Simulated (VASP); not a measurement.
A cell of NaCl (rock salt) near equilibrium:

```xyz
2
Lattice="0.0000 2.8395 2.8395 2.8395 0.0000 2.8395 2.8395 2.8395 0.0000" Properties=species:S:1:pos:R:3 pbc="T T T"
Na     0.0000     0.0000     0.0000
Cl     2.8395     2.8395     2.8395
```

These are PBE GGA, VASP's PBE PAW potentials (set 64) (plane waves; VASP) values and carry that method's errors.

```csv
run,ΔE (meV/atom),σxx,σyy,σzz,"largest shear component, with its sign (GPa)",gap (eV)
as it is,0.0,0.13,0.13,0.13,0.00,5.03
after one change,0.6,-0.74,-0.10,-0.10,0.00,4.95
```
Stress is in GPa, positive when the cell is compressed; gaps are those on the k-mesh, and 0.00 means metallic.

Task: Name the change that produced these shifts.
(A) shear strain γ_xz = +3.0 %
(B) uniaxial strain of -1.5 % along x
(C) biaxial strain of -1.0 % in the xy plane
(D) uniaxial strain of +2.0 % along x

Result: D, uniaxial strain of +2.0 % along x

The compound is NaCl in the rock salt structure.
